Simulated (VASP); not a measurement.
Level of theory: PBEsol GGA, VASP's PBE PAW potentials (set 64) (plane waves; VASP). For the alloy's cell: Run with 400 eV cut-off, 8×8×2 Γ-centred mesh, tetrahedra with Blöchl corrections, potentials Zn Se Cd.

| end member | E (eV/atom) | V (Å³/atom) | gap (eV) |
|---|---|---|---|
| CdSe (zinc blende) | -3.0875 | 28.09 | 0.48 |
| ZnSe (zinc blende) | -3.3859 | 22.36 | 1.24 |

An ordered cell with a fraction 0.75 of the second end member relaxes to

```yaml
crystal:
  lattice:
    - [0.00000, 2.86524, 2.86524]
    - [2.86524, 0.00000, 2.86524]
    - [11.51996, 11.51996, -0.05899]
  atoms:
    - { symbol: Zn, position: [0.98684, 0.98684, 0.00987] }
    - { symbol: Zn, position: [0.99967, 0.99967, 0.25024] }
    - { symbol: Zn, position: [0.01153, 0.01153, 0.49135] }
    - { symbol: Se, position: [0.24343, 0.24343, 0.06742] }
    - { symbol: Se, position: [0.25541, 0.25541, 0.30844] }
    - { symbol: Se, position: [0.26744, 0.26744, 0.54942] }
    - { symbol: Se, position: [0.22990, 0.22990, 0.82757] }
    - { symbol: Cd, position: [0.00576, 0.00576, 0.74568] }
```

Question: Estimate the mixing energy, the deviation from a linear volume and the gap.

Answer: Its energy is -3.2929 eV/atom, so the mixing energy is 18 meV/atom. The volume of 23.70 Å³/atom lies -0.4 % from the linear mean. The gap is 0.77 eV against a linear mean of 1.05 eV, a bowing parameter of 1.5 eV for this ordering.
